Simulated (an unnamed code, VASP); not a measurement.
## AsN (honeycomb AsN monolayer): VASP beside the unnamed code

Aim: how closely do two programs agree when they are given the same cell, functional and k mesh? The cell is taken from a series of runs on this material, whose earlier steps may have relaxed, scaled, displaced or heated it; both programs get it as it stands.

Main program and level: unnamed code; plane waves, with VASP 6.6.1 beside it; PBE with D3(BJ).

## 1. The structure

The cell holds 2 atoms: 1 N and 1 As. Its edges and angles: a = 2.952 Å, b = 2.952 Å, c = 18.954 Å, α = 90.0°, β = 90.0°, γ = 120.0°. Vacuum lies along c.

## 2. VASP: single point, PBE with D3(BJ)

A single point takes one fixed geometry, so differences don't come from the geometry; what else differs is listed under the comparison.

Lines of VASP's logs that name or quote its potential files are left out.

The input, INCAR:

```
SYSTEM = AsN
PREC = Accurate
ENCUT = 520
EDIFF = 1E-06
NELM = 120
ISMEAR = -1
SIGMA = 0.02585
LREAL = .FALSE.
ALGO = Normal
GGA = PE
IVDW = 12
NBANDS = 11
LORBIT = 11
LWAVE = .FALSE.
LCHARG = .FALSE.
ISIF = 2
LDIPOL = .TRUE.
IDIPOL = 3
DIPOL = 0.5 0.5 0.5
LVHAR = .TRUE.
LASPH = .TRUE.
GGA_COMPAT = .FALSE.
EFERMI = MIDGAP
NELMDL = -8
```

The input, POSCAR:

```
AsN
1.0
    2.9515782436      0.0000000000      0.0000000000
   -1.4757891218      2.5561417403      0.0000000000
    0.0000000000      0.0000000000     18.9535515759
N As
1 1
Direct
    0.6666666667      0.3333333333      0.4748450423
    0.3333333334      0.6666666666      0.5251549577
```

The input, KPOINTS:

```
Automatic mesh
0
Gamma
18 18 1
0 0 0
```

PAW data sets: N and As (PBE family, release 64).

Launch:

```console
mpirun -np 1 vasp_std
```

Numbers of over 12 decimals in the logs are rounded to 6 here.

What it wrote:

```text
[banner, memory and clock lines left out]
running    1 mpi-ranks, on    1 nodes
 distrk:  each k-point on    1 cores,    1 groups
 distr:  one band on    1 cores,    1 groups

 POSCAR found type information on POSCAR N As
 POSCAR found :  2 types and       2 ions
 LDA part: xc-table for (Slater+PW92), standard interpolation
 POSCAR, INCAR and KPOINTS ok, starting setup
 FFT: planning ... GRIDC
 FFT: planning ... GRID_SOFT
 FFT: planning ... GRID
 WAVECAR not read
 entering main loop
       N       E                     dE             d eps       ncg     rms          rms(c)
DAV:   1     0.740880726457E+02    0.74088E+02   -0.34761E+03   814   0.640E+02
DAV:   2    -0.436629697852E+01   -0.78454E+02   -0.67247E+02  1304   0.125E+02
DAV:   3    -0.132398626328E+02   -0.88736E+01   -0.88360E+01  1145   0.577E+01
DAV:   4    -0.134106152601E+02   -0.17075E+00   -0.17055E+00  1193   0.874E+00
DAV:   5    -0.134112874350E+02   -0.67217E-03   -0.67205E-03  1144   0.461E-01
DAV:   6    -0.134112908599E+02   -0.34250E-05   -0.34248E-05  1165   0.262E-02
DAV:   7    -0.134112908927E+02   -0.32785E-07   -0.32801E-07  1180   0.158E-03
DAV:   8    -0.134112908939E+02   -0.11703E-08   -0.11515E-08  1132   0.165E-04    0.852E+00
DAV:   9    -0.119660676460E+02    0.14452E+01   -0.19852E+01  1151   0.223E+01    0.403E+00
DAV:  10    -0.117722633564E+02    0.19380E+00   -0.22753E+00  1163   0.796E+00    0.229E+00
DAV:  11    -0.117532121012E+02    0.19051E-01   -0.16021E-01  1113   0.289E+00    0.286E-01
DAV:  12    -0.117530106934E+02    0.20141E-03   -0.86291E-03  1100   0.580E-01    0.153E-01
DAV:  13    -0.117537570200E+02   -0.74633E-03   -0.16339E-03  1084   0.274E-01    0.480E-02
DAV:  14    -0.117539158982E+02   -0.15888E-03   -0.14122E-04  1034   0.841E-02    0.214E-02
DAV:  15    -0.117541440316E+02   -0.22813E-03   -0.93128E-05   993   0.551E-02    0.672E-03
DAV:  16    -0.117542566695E+02   -0.11264E-03   -0.23682E-05  1160   0.240E-02    0.451E-03
DAV:  17    -0.117543590125E+02   -0.10234E-03   -0.27290E-05   936   0.202E-02    0.266E-03
DAV:  18    -0.117543782687E+02   -0.19256E-04   -0.56740E-06  1193   0.883E-03    0.107E-03
DAV:  19    -0.117543864434E+02   -0.81748E-05   -0.10686E-06  1097   0.426E-03    0.794E-04
DAV:  20    -0.117543925157E+02   -0.60723E-05   -0.40134E-07  1124   0.247E-03    0.636E-04
DAV:  21    -0.117543967216E+02   -0.42059E-05   -0.31233E-07  1050   0.157E-03    0.327E-04
DAV:  22    -0.117543972834E+02   -0.56178E-06   -0.74135E-09   928   0.374E-04
   1 F= -.12049773E+02 E0= -.12049773E+02  d E =-.478899E-18
```

From OUTCAR (step 2):

```text
ion  position               nearest neighbor table
   1  0.667  0.333  0.475-   2 1.95   2 1.95   2 1.95
   2  0.333  0.667  0.525-   1 1.95   1 1.95   1 1.95

  LATTYP: Found a hexagonal cell.
 ALAT       =     2.9515782436
 C/A-ratio  =     6.4214972505

 Subroutine GETGRP returns: Found  6 space group operations
 (whereof  6 operations were pure point group operations)

The static configuration has the point symmetry C_3v.

 Found     37 irreducible k-points:

   k-points           NKPTS =     37   k-points in BZ     NKDIM =     37   number of bands    NBANDS=     11

   dimension x,y,z NGX =    24 NGY =   24 NGZ =  144
   dimension x,y,z NGXF=    48 NGYF=   48 NGZF=  288

   ENCUT  =  520.0 eV  38.22 Ry    6.18 a.u.   5.49  5.49 35.24*2*pi/ulx,y,z

   NELECT =      10.0000    total number of electrons

 k-points in reciprocal lattice and weights: Automatic mesh
   0.00000000  0.00000000  0.00000000       0.003
   0.05555556 -0.00000000  0.00000000       0.019
   0.11111111 -0.00000000  0.00000000       0.019
   0.16666667 -0.00000000  0.00000000       0.019
   0.22222222 -0.00000000  0.00000000       0.019
   0.27777778 -0.00000000  0.00000000       0.019
   0.33333333 -0.00000000  0.00000000       0.019
   0.38888889 -0.00000000  0.00000000       0.019
   0.44444444 -0.00000000  0.00000000       0.019
[...]
0.33333333  0.27777778  0.00000000       0.037
   0.33333333  0.33333333  0.00000000       0.006

 dipolmoment           0.000000      0.000000     -0.077319 electrons x Angstroem

 average (electrostatic) potential at core
       1 -72.8187       2 -59.2966

 E-fermi :  -3.5145

 k-point     1 :       0.0000    0.0000    0.0000
  band No.  band energies     occupation
      1     -22.3523      2.00000
      2     -12.1823      2.00000
      3      -6.0166      2.00000
      4      -6.0166      2.00000
      5      -4.9233      2.00000
      6      -1.8034      0.00000
      7       0.9425      0.00000
      8       2.0287      0.00000
      9       2.0287      0.00000
     10       2.0672      0.00000
    ...

 k-point     2 :       0.0556   -0.0000    0.0000
  band No.  band energies     occupation
      1     -22.2960      2.00000
      2     -12.1523      2.00000
      3      -6.3865      2.00000
      4      -6.0908      2.00000
      5      -4.8621      2.00000
      6      -1.5459      0.00000
      7       1.0189      0.00000
      8       1.7733      0.00000
      9       2.0924      0.00000
     10       2.1423      0.00000
    ...

 k-point     3 :       0.1111   -0.0000    0.0000
  band No.  band energies     occupation
      1     -22.1281      2.00000
      2     -12.0763      2.00000
      3      -7.2150      2.00000
      4      -6.2951      2.00000
      5      -4.7547      2.00000
      6      -1.0128      0.00000
      7       1.0871      0.00000
      8       1.3686      0.00000
      9       2.2549      0.00000
     10       2.3637      0.00000
    ...

 Edisp (eV)   -0.29538

  Total       0.12982     0.12982     0.09628     0.00000    -0.00000     0.00000
  in kB       1.45450     1.45450     1.07872     0.00000    -0.00000     0.00000
  external pressure =        1.33 kB  Pullay stress =        0.00 kB

  energy-cutoff  :      520.00
  volume of cell :      143.00
      direct lattice vectors                 reciprocal lattice vectors
     2.951578244  0.000000000  0.000000000     0.338801793  0.195607306  0.000000000
    -1.475789122  2.556141740  0.000000000     0.000000000  0.391214612  0.000000000
     0.000000000  0.000000000 18.953551576     0.000000000  0.000000000  0.052760560

 POSITION                                       TOTAL-FORCE (eV/Angst)
 -----------------------------------------------------------------------------------
      1.47579      0.85205      9.00000        -0.000000      0.000000     -0.115523
      0.00000      1.70409      9.95355         0.000000     -0.000000      0.115523
 -----------------------------------------------------------------------------------
    total drift:                               -0.000000      0.000000     -0.000080

  FREE ENERGIE OF THE ION-ELECTRON SYSTEM (eV)
  ---------------------------------------------------
  free  energy   TOTEN  =       -12.0497727504 eV

  energy  without entropy=      -12.0497727504  energy(sigma->0) =      -12.04977275

 vacuum level on the upper side and lower side of the slab         1.227         3.084

 total charge
# of ion       s       p       d       tot
------------------------------------------
    1        1.300   2.342   0.000   3.642
    2        1.266   1.349   0.127   2.742
--------------------------------------------------
tot          2.566   3.691   0.127   6.384

[... 3 further parts left out ...]
```

## 3. The unnamed code: single point, PBE with D3(BJ)

The unnamed code runs on its PAW soft_1 files.

The same cell, functional, mesh and smearing now go to the unnamed code, which takes its cutoff from its data sets.

The input, input.yaml:

```yaml
crystal:
  lattice:
    - [2.9515782436, 0.0, 0.0]
    - [-1.4757891218, 2.5561417403, 0.0]
    - [0.0, 0.0, 18.9535515759]
  atoms:
    - { symbol: "N", position: [0.6666666667, 0.3333333333, 0.4748450423] }
    - { symbol: As, position: [0.3333333333, 0.6666666667, 0.5251549577] }
kpoints:
  mp_grid: { grid: [18, 18, 1] }
  band_path:
    path: [[0, 0, 0], [0.5, 0, 0], [0.33333333, 0.33333333, 0], [0, 0, 0]]
    npoints: 16
hamiltonian:
  xc: pbe
  dispersion: d3bj
  pseudopotentials: { kind: paw, paw: { folder: soft_1 } }
scf:
  occupations: { method: fermi_dirac, width: 0.02585 }
  convergence: { dr2_threshold: 1.0e-10 }
efield:
  axis: 3
  dipole_correction: true
  ramp_position: 0.97
  ramp_width: 0.06
  amplitude: 0
output:
  dos: { projected: true, e_range: [-6, 5] }
  write_potential: true
  write_density: true
  volumetric_format: npy
  elf: true
```

Launch:

```console
dft run input.yaml --threads 2 --pin off --max-ram 3072MiB --backend cpu --events-out ev --progress --plain --runs-dir out
```

What it wrote:

```text
Engine: dft, aarch64-unknown-linux-gnu
Pseudopotentials: kind: paw
Pseudopotential: N, paw, valence charge 5, recommended cutoff 420 eV (normal), soft_1/N.paw
Pseudopotential: As, paw, valence charge 15, recommended cutoff 420 eV (normal), soft_1/As.paw
Functional definition: PBE
  parameter kappa = 0.804
  parameter beta = 0.066725
  exchange = pbe_x(kappa = kappa, mu = beta*pi^2/3)
  correlation = pbe_c(beta = beta)
Crystal: 2 atoms, lattice volume = 142.998 Å³
Basis set: ecut = 420 eV, 2715 PW (Γ)
Bands: 14, of which v1, the nominal top of the filled ones, is band 10 counted from 1 (9 counted from 0)
Symmetry: 6 space group operations
Space group: P3m1 (ITA 156), of the structure as read, at distance tolerance 5.2e-5 Å
k-points: 37 of 324 (time reversal used)
Non-local potential: N, projectors of the file, l = 0: 2, l = 1: 2, l = 2: 1
Non-local potential: As, projectors of the file, l = 0: 2, l = 1: 2, l = 2: 3, l = 3: 1
PAW form: soft (Blöchl's): semilocal exchange-correlation on the pseudo side does not see the compensation charge
PAW one-centre angular grid: N, 110 points (default); XC on 64 Gauss nodes
PAW one-centre angular grid: As, 590 points (default); XC on 64 Gauss nodes
Initial density: superposition of atomic densities (neutral atoms: chi_scale 0, normalization atom)
Initial wavefunctions: pseudopotential atomic-orbital guess
Functional: x = pbe(κ = 0.804, μ = 0.219515), c = pbe(β = 0.066725)
SCF iter   1: F=—  HF=-5240.779550 eV  |F-HF|=—  |Δ(HF+E_count)|=         —  Δρ=6.09e-2  dr2=8.30e0  ethr=3.10e-3  p=-0.000 e·Å  D=-2.13e-7 V/Å  ΔV_dip=0.00 eV  dr2_dipole=4.46e-1  V_vac-E_F(+/−)=6.52/6.52 eV  ⟨swp⟩=7.2  Hψ=3375  notcnv=0
efield: sawtooth ramp at fractional position 0.9700 (set: `efield.ramp_position`, or a place that a band, a saddle search or an elastic batch's reference lends), width 0.0600; the density the first Hamiltonian is built on has a dipole p = -0.000 e·Å; the dipole correction subtracts the counter field D = -2.13e-7 V/Å, which shifts the + side's vacuum level by +0.00 eV against the − side's; the planar-averaged density in the ramp window peaks in size at 1.6e-6 e/Å³
preconditioner: auto → none  [insulator: Δε(μ)=2.998 eV  Ē_g=13.495 eV  σ=0.026 eV  W_gap=1.00  n_scr=10 (ndim 8)  ℏωp=9.8 eV  f_vac=0.745  D(μ)=0.00/eV (n_scr^D=0)  ε∞_Penn≈1.5]
SCF iter   2: F=—  HF=-5244.886870 eV  |F-HF|=—  |Δ(HF+E_count)|=    4.11e0  Δρ=1.01e-1  dr2=4.85e1  ethr=3.10e-3  p=0.420 e·Å  D=5.31e-1 V/Å  ΔV_dip=-10.06 eV  dr2_dipole=8.33e0  V_vac-E_F(+/−)=-0.15/9.92 eV  ⟨swp⟩=6.4  Hψ=1983  notcnv=0  defer=1  recentre
SCF iter   3: F=—  HF=-5239.510497 eV  |F-HF|=—  |Δ(HF+E_count)|=    5.38e0  Δρ=2.75e-2  dr2=1.98e0  ethr=3.10e-3  p=-0.023 e·Å  D=-2.85e-2 V/Å  ΔV_dip=0.54 eV  dr2_dipole=1.90e-1  V_vac-E_F(+/−)=6.70/6.16 eV  ⟨swp⟩=4.7  Hψ=1901  notcnv=0
SCF iter   4: F=—  HF=-5239.178373 eV  |F-HF|=—  |Δ(HF+E_count)|=   3.32e-1  Δρ=1.03e-2  dr2=9.39e-2  ethr=3.10e-3  p=0.019 e·Å  D=2.46e-2 V/Å  ΔV_dip=-0.47 eV  dr2_dipole=1.24e-2  V_vac-E_F(+/−)=5.94/6.41 eV  ⟨swp⟩=3.0  Hψ=1068  notcnv=0
SCF iter   5: F=—  HF=-5239.166139 eV  |F-HF|=—  |Δ(HF+E_count)|=   1.22e-2  Δρ=2.34e-3  dr2=2.30e-2  ethr=4.70e-4  p=0.112 e·Å  D=1.42e-1 V/Å  ΔV_dip=-2.69 eV  dr2_dipole=5.24e-3  V_vac-E_F(+/−)=3.92/6.61 eV  ⟨swp⟩=4.6  Hψ=1224  notcnv=0
SCF iter   6: F=—  HF=-5239.161582 eV  |F-HF|=—  |Δ(HF+E_count)|=   4.56e-3  Δρ=1.23e-3  dr2=7.93e-3  ethr=1.15e-4  p=0.099 e·Å  D=1.26e-1 V/Å  ΔV_dip=-2.38 eV  dr2_dipole=2.16e-3  V_vac-E_F(+/−)=4.26/6.64 eV  ⟨swp⟩=3.5  Hψ=867  notcnv=0
SCF iter   7: F=—  HF=-5239.160050 eV  |F-HF|=—  |Δ(HF+E_count)|=   1.53e-3  Δρ=2.82e-4  dr2=7.05e-4  ethr=3.96e-5  p=0.085 e·Å  D=1.07e-1 V/Å  ΔV_dip=-2.03 eV  dr2_dipole=1.96e-4  V_vac-E_F(+/−)=4.55/6.58 eV  ⟨swp⟩=3.7  Hψ=863  notcnv=0
SCF iter   8: F=—  HF=-5239.160028 eV  |F-HF|=—  |Δ(HF+E_count)|=   2.17e-5  Δρ=1.42e-4  dr2=1.24e-4  ethr=3.53e-6  p=0.081 e·Å  D=1.03e-1 V/Å  ΔV_dip=-1.95 eV  dr2_dipole=4.01e-5  V_vac-E_F(+/−)=4.63/6.58 eV  ⟨swp⟩=3.0  Hψ=836  notcnv=0
SCF iter   9: F=—  HF=-5239.160050 eV  |F-HF|=—  |Δ(HF+E_count)|=   2.26e-5  Δρ=2.39e-5  dr2=9.93e-7  ethr=6.22e-7  p=0.078 e·Å  D=9.83e-2 V/Å  ΔV_dip=-1.86 eV  dr2_dipole=1.43e-7  V_vac-E_F(+/−)=4.71/6.57 eV  ⟨swp⟩=3.8  Hψ=873  notcnv=0
SCF iter  10: F=—  HF=-5239.160050 eV  |F-HF|=—  |Δ(HF+E_count)|=   4.94e-8  Δρ=6.17e-6  dr2=3.73e-8  ethr=4.97e-9  p=0.078 e·Å  D=9.86e-2 V/Å  ΔV_dip=-1.87 eV  dr2_dipole=7.28e-12  V_vac-E_F(+/−)=4.70/6.57 eV  ⟨swp⟩=2.8  Hψ=1002  notcnv=0
SCF iter  11: F=—  HF=-5239.160050 eV  |F-HF|=—  |Δ(HF+E_count)|=   1.67e-8  Δρ=1.78e-6  dr2=2.25e-9  ethr=1.86e-10  p=0.078 e·Å  D=9.86e-2 V/Å  ΔV_dip=-1.87 eV  dr2_dipole=1.10e-10  V_vac-E_F(+/−)=4.70/6.57 eV  ⟨swp⟩=2.1  Hψ=898  notcnv=0
SCF iter  12: F=—  HF=-5239.160050 eV  |F-HF|=—  |Δ(HF+E_count)|=   1.44e-9  Δρ=7.64e-7  dr2=7.42e-10  ethr=1.13e-11  p=0.078 e·Å  D=9.86e-2 V/Å  ΔV_dip=-1.87 eV  dr2_dipole=3.08e-11  V_vac-E_F(+/−)=4.70/6.57 eV  ⟨swp⟩=2.0  Hψ=889  notcnv=0
SCF iter  13: F=-5239.160050 eV  HF=-5239.160050 eV  |F-HF|=2.55e-11  |Δ(HF+E_count)|=  2.90e-10  Δρ=1.50e-7  dr2=2.21e-11  ethr=1.00e-12  p=0.078 e·Å  D=9.86e-2 V/Å  ΔV_dip=-1.87 eV  dr2_dipole=1.71e-13  V_vac-E_F(+/−)=4.70/6.57 eV  ⟨swp⟩=2.9  Hψ=2352  notcnv=0
SCF 1 converged in 13 iterations: F = -5239.160050 eV  dr2 = 2.21e-11
  greatest PAW one-centre occupation: 0.999 electrons in one spin orbital (limit 2), on the As atom at site 1 (counted from 0), in its partial waves of l = 2
NSCF: frozen V_eff on 49 k-points
efield: sawtooth ramp at fractional position 0.9700 (kept from the solve that this one continues, or follows in the run), width 0.0600; the density the first Hamiltonian is built on has a dipole p = 0.078 e·Å; the dipole correction subtracts the counter field D = 9.86e-2 V/Å, which shifts the + side's vacuum level by -1.87 eV against the − side's; the planar-averaged density in the ramp window peaks in size at 2.0e-6 e/Å³
WARN: The output density's exchange-correlation potential varies sharply where the density is thin. Do not read a vacuum level from v_tot or v_xc, or from such a field of the output density. On a cell that repeats whose density bears no net charge and no dipole along the vacuum's axis use v_es (v_loc + v_h of the components); under efield.dipole_correction with no amplitude use v_es + v_field, which holds any externa [...]
SCF converged after 13 iterations
Free energy (F): -5239.160050 eV
Harris-Foulkes:  -5239.160050 eV  (|F-HF|=2.55e-11)
Internal energy: -5239.160050 eV  (E = F + TS)
E sigma→0 (E₀):  -5239.160050 eV
Fermi energy:    -2.616782 eV
Dipole field:    D = 0.098588 V/Å  (p = 0.077910 e·Å, saw-weighted, corrected)
Work function:   Φ+ = 4.7021 eV   Φ− = 6.5707 eV
Levels:          The Fermi level and band energies are counted from a zero that moves with the ramp; work functions are not
--- Per-component energies (eV) ---
  E_band       = -494.466986
  E_kinetic    = 222.223538
  E_local      = -13795.877846  (includes V_loc(G=0)·N_el)
  E_nonlocal   = -355.953404
  E_hartree    = 6858.214934
  E_xc         = -128.749944
  E_vxc        = -147.558977  (∫ρ·V_xc dr)
  E_paw        = -2141.653960  (= ΣΔE_a)
  E_vpaw       = -133.268503  (= ΣTr[D̂ρ^β])
  E_aug_tail   = 0.000817  (compensation charges beyond the density's cutoff)
  E_efield     = 0.003840  (sawtooth field / dipole correction)
  E_vefield    = -0.462363  (∫n·V_field dr)
  E_ewald      = 4102.927370
  E_disp       = -0.295397  (pairwise vdW)
  E_smearing   = -0.000000  (= −TS)
  E_closure    = -0.000000  (closes the sum)
  Σ components = -5239.160050   (vs F -5239.160050, Δ=0.00e0)
--- Band table (eV; the first three rows and the last of 37) ---
  k-point 0: bands = [... 6 lower, -11.3317, -5.1234, -5.1234, -4.0538, -0.9157, 1.8100, 2.9038, 2.9038]
  k-point 1: bands = [... 6 lower, -11.3015, -5.4920, -5.1976, -3.9937, -0.6587, 1.8870, 2.6483, 2.9670]
  k-point 2: bands = [... 6 lower, -11.2249, -6.3184, -5.4019, -3.8880, -0.1268, 1.9577, 2.2409, 3.1278]
  k-point 36: bands = [... 6 lower, -13.8869, -10.1917, -6.0053, -4.9314, -0.8999, 1.6667, 4.1825, 7.8601]
```

It took 7.4 s on 2 threads of Arm Neoverse V2, shared host; peak memory 0.43 GiB.

## 4. Differences

Known differences besides the potentials themselves: the data sets hold 20 valence electrons in the unnamed code (on its PAW soft_1 files) and 10 in VASP; the cutoff is 420 eV in the unnamed code and 520 eV in VASP. Total energies have different zeros and are not compared.

The two programs side by side:

```
              quantity  unnamed  VASP  difference
gap on the k mesh (eV)   2.030  2.005      +0.025
```

A gap on the mesh is an upper bound, since the band edges may lie between its points. Where the cell holds vacuum, a pressure given here is an average over it and none of the material.

## 5. Results

```yaml
difference_in_gap_on_the_k_mesh_single_point_pbe_with_d3_bj: 0.025 eV
```

The difference in gap on the k mesh is 0.025 eV (single point, PBE with D3(BJ)), within the 0.08 eV picked in this series as the mark of a large difference. The data sets hold unlike numbers of valence electrons (20 in the unnamed code and 10 in VASP), so part of the differences may come from the potentials. How closely two codes agree says nothing of how well the functional describes the real material.

[Lines on the potential files, build, host, timing and source positions are cut from VASP's logs without a mark.]

[Logs are printed without paths, hosts, clocks, repeated set-up lines and the standing remarks that a program may print on its own settings, such as how far it seeks lower states.]

[Hosts, paths, dates, database ids (printed as entryN), source tags and the programs' standing remarks are cut or masked in the printed files.]

[VASP runs that did not converge can be left out without a line of their own.]
